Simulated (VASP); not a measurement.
# SiGe in VASP: notebook

The runs below take SiGe through single point, with PBE.

Program: VASP 6.6.1. These are calculated values, not measurements. Logs are shortened: lines on timing, memory, paths and dates and some standing lists are left out, and cuts for length are marked.

**1. The cell of the first run**

The cell holds a slab with vacuum, 2 atoms: a = 3.744 Å, b = 3.744 Å, c = 28.000 Å, α = 90.00°, β = 90.00°, γ = 120.00°.

**2. Single point, PBE**

File INCAR:

```
ALGO = Normal ; DIPOL = 0.5 0.5 0.500
EDIFF = 1E-6 ; ENCUT = 410
GGA = PE ; GGA_COMPAT = F
IDIPOL = 3 ; ISIF = 2
ISMEAR = 0 ; LASPH = T
LCHARG = F ; LDIPOL = T
LREAL = F ; LWAVE = F
NBANDS = 16 ; NELM = 120
NELMDL = -8 ; PREC = Accurate
SIGMA = 0.1
```

File KPOINTS:

```
k-points
0
Gamma
  12 12 1
```

File POSCAR:

```
SiGe
1.0
    3.7440000000      0.0000000000      0.0000000000
   -1.8720000000      3.2423991118      0.0000000000
    0.0000000000      0.0000000000     28.0000000000
Si Ge
1 1
Direct
    0.3333333333      0.6666666667      0.5051071429
    0.6666666667      0.3333333333      0.4948928571
```

Potentials or basis: VASP PAW PBE potentials, release 64 (Si, Ge_d).

The run is started by

```
> cat potpaw_PBE.64/Si/POTCAR potpaw_PBE.64/Ge_d/POTCAR > POTCAR
> mpirun -np 1 vasp_std > vasp.out
```

OUTCAR:

```text
EDIFF = 1E-6
   ENCUT = 410
   GGA = PE
   ISIF = 2
   ISMEAR = 0
   LASPH = T
   LREAL = F
   NELM = 120
   NELMDL = -8
   PREC = Accurate

 ion  position               nearest neighbor table
   1  0.333  0.667  0.505-   2 2.18   2 2.18   2 2.18
   2  0.667  0.333  0.495-   1 2.18   1 2.18   1 2.18

  LATTYP: Found a hexagonal cell.
 ALAT       =     3.7440000000
 C/A-ratio  =     7.4786324786

  Lattice vectors:

 A1 = (   3.7440000000,   0.0000000000,   0.0000000000)
 A2 = (  -1.8720000000,   3.2423991118,   0.0000000000)
 A3 = (   0.0000000000,   0.0000000000,  28.0000000000)

Analysis of symmetry for initial positions (statically):
=====================================================================
 Subroutine PRICEL returns:
 Original cell was already a primitive cell.

 Routine SETGRP: Setting up the symmetry group for a
 hexagonal supercell.

 Subroutine GETGRP returns: Found  6 space group operations
 (whereof  6 operations were pure point group operations)
 out of a pool of 24 trial point group operations.

The static configuration has the point symmetry C_3v.

Analysis of symmetry for dynamics (positions and initial velocities):
=====================================================================
 Subroutine PRICEL returns:
 Original cell was already a primitive cell.

 Routine SETGRP: Setting up the symmetry group for a
 hexagonal supercell.

 Subroutine GETGRP returns: Found  6 space group operations
 (whereof  6 operations were pure point group operations)
 out of a pool of 24 trial point group operations.

The dynamic configuration has the point symmetry C_3v.

 Subroutine INISYM returns: Found  6 space group operations
 (whereof  6 operations are pure point group operations),
 and found     1 'primitive' translations

----------------------------------------------------------------------------------------

                                     Primitive cell

  volume of cell :     339.9072

  direct lattice vectors                    reciprocal lattice vectors
     3.744000000  0.000000000  0.000000000     0.267094017  0.154206803  0.000000000
    -1.872000000  3.242399112  0.000000000     0.000000000  0.308413605  0.000000000
     0.000000000  0.000000000 28.000000000     0.000000000  0.000000000  0.035714286

  length of vectors
     3.744000000  3.744000000 28.000000000     0.308413605  0.308413605  0.035714286

  position of ions in fractional coordinates (direct lattice)
     0.333333333  0.666666667  0.505107143
     0.666666667  0.333333333  0.494892857

  ion indices of the primitive-cell ions
   primitive index   ion index
                 1           1
                 2           2

----------------------------------------------------------------------------------------

 KPOINTS: k-points

Automatic generation of k-mesh.
 Grid dimensions read from file:
 generate k-points for:   12   12    1

 Generating k-lattice:

  Cartesian coordinates                     Fractional coordinates (reciprocal lattice)
     0.022257835  0.012850567  0.000000000     0.083333333  0.000000000  0.000000000
     0.000000000  0.025701134  0.000000000     0.000000000  0.083333333  0.000000000
     0.000000000  0.000000000  0.035714286     0.000000000  0.000000000  1.000000000

  Length of vectors
     0.025701134  0.025701134  0.035714286

  Shift w.r.t. Gamma in fractional coordinates (k-lattice)
     0.000000000  0.000000000  0.000000000

 Subroutine IBZKPT returns following result:
 ===========================================

 Found     19 irreducible k-points:

 Following reciprocal coordinates:
            Coordinates               Weight
  0.000000  0.000000  0.000000      1.000000
  0.083333 -0.000000  0.000000      6.000000
  0.166667 -0.000000  0.000000      6.000000
  0.250000 -0.000000  0.000000      6.000000
  0.333333 -0.000000  0.000000      6.000000
  0.416667  0.000000  0.000000      6.000000
[... 11 lines left out ...]
  0.333333  0.250000  0.000000     12.000000
  0.333333  0.333333  0.000000      2.000000
   k-points           NKPTS =     19   k-points in BZ     NKDIM =     19   number of bands    NBANDS=     16
   number of dos      NEDOS =    301   number of ions     NIONS =      2
   total plane-waves  NPLWV = 150528
   dimension x,y,z NGX =    28 NGY =   28 NGZ =  192
   dimension x,y,z NGXF=    56 NGYF=   56 NGZF=  384
   ions per type =               1   1
   NGX,Y,Z   is equivalent  to a cutoff of  12.43, 12.43, 11.40 a.u.
   NGXF,Y,Z  is equivalent  to a cutoff of  24.87, 24.87, 22.80 a.u.
 SYSTEM =  unknown system
   PREC   = accura    normal or accurate (medium, high low for compatibility)
   ISTART =      0    job   : 0-new  1-cont  2-samecut
   ICHARG =      2    charge: 1-file 2-atom 10-const
   ISPIN  =      1    spin polarized calculation?
   LNONCOLLINEAR =      F non collinear calculations
   LSORBIT =      F    spin-orbit coupling
   LASPH  =      T    aspherical Exc in radial PAW
   ENCUT  =  410.0 eV  30.13 Ry    5.49 a.u.   6.18  6.18 46.23*2*pi/ulx,y,z
   NELM   =    120;   NELMIN=  2; NELMDL= -8     # of ELM steps
   EDIFF  = 0.1E-05   stopping-criterion for ELM
   LREAL  =      F    real-space projection
   EDIFFG = 0.1E-04   stopping-criterion for IOM
   NSW    =      0    number of steps for IOM
   IBRION =     -1    ionic relax: 0-MD 1-quasi-New 2-CG
   NFREE  =      0    steps in history (QN), initial steepest desc. (CG)
   ISIF   =      2    stress and relaxation
   ISYM   =      2    0-nonsym 1-usesym 2-fastsym
   POTIM  = 0.5000    time-step for ionic-motion
   TEBEG  =    0.0;   TEEND  =   0.0 temperature during run
   PSTRESS=    0.0 pullay stress
   NELECT =      18.0000    total number of electrons
   NUPDOWN=      -1.0000    fix difference up-down
   EMIN   =  10.00;   EMAX   =-10.00  energy-range for DOS
   EFERMI =   0.00;   METHOD = LEGACY
   ISMEAR =     0;   SIGMA  =   0.10  broadening in eV -4-tet -1-fermi 0-gaus
   EFERMI_NEDOS =   21; number of points for ismear=-14 and -15
   IALGO  =     38    algorithm
   IMIX   =      4    mixing-type and parameters
     AMIX     =   0.40;   BMIX     =  1.00
     AMIX_MAG =   1.60;   BMIX_MAG =  1.00
  volume/ion in A,a.u.               =     169.95      1146.90
  Fermi-wavevector in a.u.,A,eV,Ry     =   0.614769  1.161746  5.142205  0.377941
  Thomas-Fermi vector in A             =   1.671899
   LORBIT       =      0    0 simple, 1 ext, 2 COOP (PROOUT), +10 PAW based schemes
   GGA     = PE    functional components
   LHFCALC =     F    Hartree Fock is set to
   AEXX    =    0.0000 exact exchange contribution
   IVDW    =     0    specifies the selected vdW correction
   LEPSILON=     F    determine dielectric tensor
   LRPA    =     F    only Hartree local field effects (RPA)
 non-spin polarized calculation
 Gauss-broadening in eV      SIGMA  =   0.10
  energy-cutoff  :      410.00
  volume of cell :      339.91
 maximum number of plane-waves:      6426
 NGX is ok and might be reduce to    28
   NGX = 13   NGY = 13   NGZ = 93

 dipolmoment           0.000000      0.000000     -0.001598 electrons x Angstroem

 number of electron      17.9999990 magnetization

 dipolmoment           0.000000      0.000000      0.002190 electrons x Angstroem

 Free energy of the ion-electron system (eV)
  ---------------------------------------------------
  ext. energy  EPLUGINS =         0.00000000
  ---------------------------------------------------
  free energy    TOTEN  =        -8.37754790 eV

  energy without entropy =       -8.37606670  energy(sigma->0) =       -8.37680730

 E-fermi :  -3.1738     XC(G=0):  -1.6351

 val. band max:       -3.1975926185   @ k =   0.3333   0.3333   0.0000
 cond. band min:      -3.1500801857   @ k =   0.3333   0.3333   0.0000
 fundamental gap:      0.0475124328
 Fermi energy:        -3.1738364023

 k-point     1 :       0.0000    0.0000    0.0000
  band No.  band energies     occupation
      1     -27.8496      2.00000
      2     -27.8398      2.00000
      3     -27.8398      2.00000
      4     -27.7944      2.00000
      5     -27.7944      2.00000
      6     -15.6208      2.00000
[... 8 lines left out ...]
     15       1.2510      0.00000
     16       1.6859      0.00000

 k-point     2 :       0.0833   -0.0000    0.0000
  band No.  band energies     occupation
      1     -27.8489      2.00000
      2     -27.8398      2.00000
      3     -27.8387      2.00000
      4     -27.7947      2.00000
      5     -27.7944      2.00000
      6     -15.5324      2.00000
[... 8 lines left out ...]
     15       1.3491      0.00000
     16       1.7844      0.00000

 k-point     3 :       0.1667   -0.0000    0.0000
  band No.  band energies     occupation
      1     -27.8478      2.00000
      2     -27.8392      2.00000
      3     -27.8358      2.00000
      4     -27.7958      2.00000
      5     -27.7944      2.00000
      6     -15.2686      2.00000
[... 8 lines left out ...]
     15       1.6407      0.00000
     16       1.9616      0.00000

 k-point     4 :       0.2500   -0.0000    0.0000
  band No.  band energies     occupation
      1     -27.8477      2.00000
      2     -27.8371      2.00000
      3     -27.8318      2.00000
      4     -27.7973      2.00000
      5     -27.7942      2.00000
      6     -14.8360      2.00000
[... 8 lines left out ...]
     15       2.5713      0.00000
     16       2.7125      0.00000
[... 229 lines left out ...]
 k-point    17 :       0.2500    0.2500    0.0000
  band No.  band energies     occupation
      1     -27.8422      2.00000
      2     -27.8357      2.00000
      3     -27.8266      2.00000
      4     -27.7986      2.00000
      5     -27.7952      2.00000
      6     -13.3875      2.00000
[... 8 lines left out ...]
     15       3.7070      0.00000
     16       3.9351      0.00000

 k-point    18 :       0.3333    0.2500    0.0000
  band No.  band energies     occupation
      1     -27.8410      2.00000
      2     -27.8337      2.00000
      3     -27.8276      2.00000
      4     -27.7985      2.00000
      5     -27.7959      2.00000
      6     -12.7799      2.00000
[... 8 lines left out ...]
     15       4.6511      0.00000
     16       4.7514      0.00000

 k-point    19 :       0.3333    0.3333    0.0000
  band No.  band energies     occupation
      1     -27.8385      2.00000
      2     -27.8341      2.00000
      3     -27.8288      2.00000
      4     -27.7976      2.00000
      5     -27.7969      2.00000
      6     -12.4371      2.00000
[... 8 lines left out ...]
     15       4.3672      0.00000
     16       4.9618      0.00000

------------------------ aborting loop because EDIFF is reached ----------------------------------------

 vacuum level on the upper side and lower side of the slab       (xc-potential included)         0.007        -0.025

  FORCE on cell =-STRESS in cart. coord.  units (eV):
  Direction    XX          YY          ZZ          XY          YZ          ZX
  --------------------------------------------------------------------------------------
  -------------------------------------------------------------------------------------
  Total        5.8824701      5.8824701      0.1251718      0.0000000     -0.0000000      0.0000000
  in kB       27.7274526     27.7274526      0.5900064      0.0000000     -0.0000000      0.0000000
  external PRESSURE =      18.6816372 kB  Pullay stress =       0.0000000 kB

 VOLUME and BASIS-vectors are now :
 -----------------------------------------------------------------------------
  energy-cutoff  :      410.00
  volume of cell :      339.91
      direct lattice vectors                 reciprocal lattice vectors
     3.744000000  0.000000000  0.000000000     0.267094017  0.154206803  0.000000000
    -1.872000000  3.242399112  0.000000000     0.000000000  0.308413605  0.000000000
     0.000000000  0.000000000 28.000000000     0.000000000  0.000000000  0.035714286

 POSITION                                       TOTAL-FORCE (eV/Angst)
 -----------------------------------------------------------------------------------
     -0.00000      2.16160     14.14300        -0.000000     -0.000000      0.628948
      1.87200      1.08080     13.85700         0.000000      0.000000     -0.628948
 -----------------------------------------------------------------------------------
    total drift:                                0.000002     -0.000002      0.000123

  FREE ENERGIE OF THE ION-ELECTRON SYSTEM (eV)
  ---------------------------------------------------
  free  energy   TOTEN  =        -8.3775479007 eV

  energy  without entropy=       -8.3760667037  energy(sigma->0) =       -8.37680730

 vacuum level on the upper side and lower side of the slab         1.238         1.205
```

It took 3.1 min on 1 thread of Intel Xeon 8481C, shared host; peak memory 0.4 GiB.

Results:

| Item | Value |
| --- | --- |
| Free energy | -8.3775 eV |
| Largest force | 0.629 eV/Å |
| Band gap on the k mesh | 0.05 eV |

Forces in eV/Å, atoms in the order of the input:
```
Si   0.000  0.000  0.629
Ge   0.000  0.000 -0.629
```

Caveat: semilocal functionals underestimate gaps, and a narrow one can read as zero.

**3. Single point, PBE**

This run uses another cell than the first one.

File INCAR:

```
SYSTEM = SiGe
ALGO = Normal
DIPOL = 0.5 0.5 0.500
EDIFF = 1E-6
ENCUT = 410
GGA = PE
GGA_COMPAT = .FALSE.
IDIPOL = 3
ISIF = 2
ISMEAR = 0
LASPH = .TRUE.
LCHARG = .FALSE.
LDIPOL = .TRUE.
LREAL = .FALSE.
LWAVE = .FALSE.
NBANDS = 16
NELM = 120
NELMDL = -8
PREC = Accurate
SIGMA = 0.1
```

File KPOINTS:

```
k-points
0
G
  12 12 1
  0 0 0
```

File POSCAR:

```
SiGe
1.0
    4.0480000000      0.0000000000      0.0000000000
   -2.0240000000      3.5056708345      0.0000000000
    0.0000000000      0.0000000000     28.0000000000
Si Ge
1 1
Direct
    0.3333333333      0.6666666667      0.5127500000
    0.6666666667      0.3333333333      0.4872500000
```

Potentials or basis: VASP PAW PBE potentials, release 64 (Si, Ge_d).

The run is started by

```
> cat potpaw_PBE.64/Si/POTCAR potpaw_PBE.64/Ge_d/POTCAR > POTCAR
> mpirun -np 1 vasp_std > vasp.out
```

OUTCAR:

```text
SYSTEM = SiGe
   EDIFF = 1E-6
   ENCUT = 410
   GGA = PE
   ISIF = 2
   ISMEAR = 0
   LASPH = .TRUE.
   LREAL = .FALSE.
   NELM = 120
   NELMDL = -8
   PREC = Accurate

 ion  position               nearest neighbor table
   1  0.333  0.667  0.513-   2 2.44   2 2.44   2 2.44
   2  0.667  0.333  0.487-   1 2.44   1 2.44   1 2.44

  LATTYP: Found a hexagonal cell.
 ALAT       =     4.0480000000
 C/A-ratio  =     6.9169960474

  Lattice vectors:

 A1 = (   4.0480000000,   0.0000000000,   0.0000000000)
 A2 = (  -2.0240000000,   3.5056708345,   0.0000000000)
 A3 = (   0.0000000000,   0.0000000000,  28.0000000000)

Analysis of symmetry for initial positions (statically):
=====================================================================
 Subroutine PRICEL returns:
 Original cell was already a primitive cell.

 Routine SETGRP: Setting up the symmetry group for a
 hexagonal supercell.

 Subroutine GETGRP returns: Found  6 space group operations
 (whereof  6 operations were pure point group operations)
 out of a pool of 24 trial point group operations.

[... 164 lines left out ...]
 cond. band min:      -3.5251538115   @ k =   0.3333   0.3333   0.0000
 fundamental gap:      0.0006090915
 Fermi energy:        -3.5254583571

 k-point     1 :       0.0000    0.0000    0.0000
  band No.  band energies     occupation
      1     -27.8111      2.00000
      2     -27.7804      2.00000
      3     -27.7804      2.00000
      4     -27.7167      2.00000
      5     -27.7167      2.00000
      6     -14.1315      2.00000
[... 338 lines left out ...]
      3     -27.7816      2.00000
      4     -27.7149      2.00000
      5     -27.7121      2.00000
      6     -11.6074      2.00000
[... 8 lines left out ...]
     15       3.1257      0.00000
     16       3.2391      0.00000

------------------------ aborting loop because EDIFF is reached ----------------------------------------

 vacuum level on the upper side and lower side of the slab       (xc-potential included)         0.054        -0.069

  FORCE on cell =-STRESS in cart. coord.  units (eV):
  Direction    XX          YY          ZZ          XY          YZ          ZX
  --------------------------------------------------------------------------------------
  -------------------------------------------------------------------------------------
  Total       -1.9538877     -1.9538877     -0.4735059      0.0000000      0.0000000      0.0000000
  in kB       -7.8784451     -7.8784451     -1.9092655      0.0000000      0.0000000      0.0000000
  external PRESSURE =      -5.8887186 kB  Pullay stress =       0.0000000 kB

 VOLUME and BASIS-vectors are now :
 -----------------------------------------------------------------------------
  energy-cutoff  :      410.00
  volume of cell :      397.35
      direct lattice vectors                 reciprocal lattice vectors
     4.048000000  0.000000000  0.000000000     0.247035573  0.142626055  0.000000000
    -2.024000000  3.505670835  0.000000000     0.000000000  0.285252109  0.000000000
     0.000000000  0.000000000 28.000000000     0.000000000  0.000000000  0.035714286

 POSITION                                       TOTAL-FORCE (eV/Angst)
 -----------------------------------------------------------------------------------
     -0.00000      2.33711     14.35700        -0.000000     -0.000000     -0.584590
      2.02400      1.16856     13.64300         0.000000      0.000000      0.584590
 -----------------------------------------------------------------------------------
    total drift:                                0.000000     -0.000001      0.000169

  FREE ENERGIE OF THE ION-ELECTRON SYSTEM (eV)
  ---------------------------------------------------
  free  energy   TOTEN  =        -8.6752972571 eV

  energy  without entropy=       -8.6737300783  energy(sigma->0) =       -8.67451367

 vacuum level on the upper side and lower side of the slab         1.114         0.988
```

OSZICAR:

```text
N       E                     dE             d eps       ncg     rms          rms(c)
DAV:   1     0.735772449874E+02    0.73577E+02   -0.71951E+03   752   0.739E+02
DAV:   2    -0.174894863093E+01   -0.75326E+02   -0.74147E+02   768   0.172E+02
DAV:   3    -0.856255900361E+01   -0.68136E+01   -0.67895E+01   824   0.636E+01
[... 16 lines left out ...]
DAV:  20    -0.867524112713E+01   -0.39878E-04   -0.14546E-06   648   0.496E-03    0.819E-04
DAV:  21    -0.867527634777E+01   -0.35221E-04   -0.19924E-06   616   0.324E-03    0.386E-04
DAV:  22    -0.867528823625E+01   -0.11888E-04   -0.38430E-07   688   0.159E-03    0.268E-04
DAV:  23    -0.867529626436E+01   -0.80281E-05   -0.30315E-07   648   0.130E-03    0.197E-04
DAV:  24    -0.867529725710E+01   -0.99275E-06   -0.80469E-09   680   0.513E-04
   1 F= -.86752973E+01 E0= -.86745137E+01  d E =-.156718E-02
```

stdout:

```text
POSCAR found type information on POSCAR SiGe
 POSCAR found :  2 types and       2 ions
 scaLAPACK will be used
 LDA part: xc-table for (Slater+PW92), standard interpolation
 POSCAR, INCAR and KPOINTS ok, starting setup
 FFT: planning ... GRIDC
 FFT: planning ... GRID_SOFT
 FFT: planning ... GRID
 WAVECAR not read
 entering main loop
```

Wall time 2.8 min (1 thread of Intel Xeon 8481C, shared host); peak memory 0.41 GiB.

Results:

* Free energy: -8.6753 eV
* Largest force: 0.585 eV/Å
* Band gap on the k mesh: zero (filled and empty bands touch)

Forces on the atoms (eV/Å):
```
Si   0.000  0.000 -0.585
Ge   0.000  0.000  0.585
```
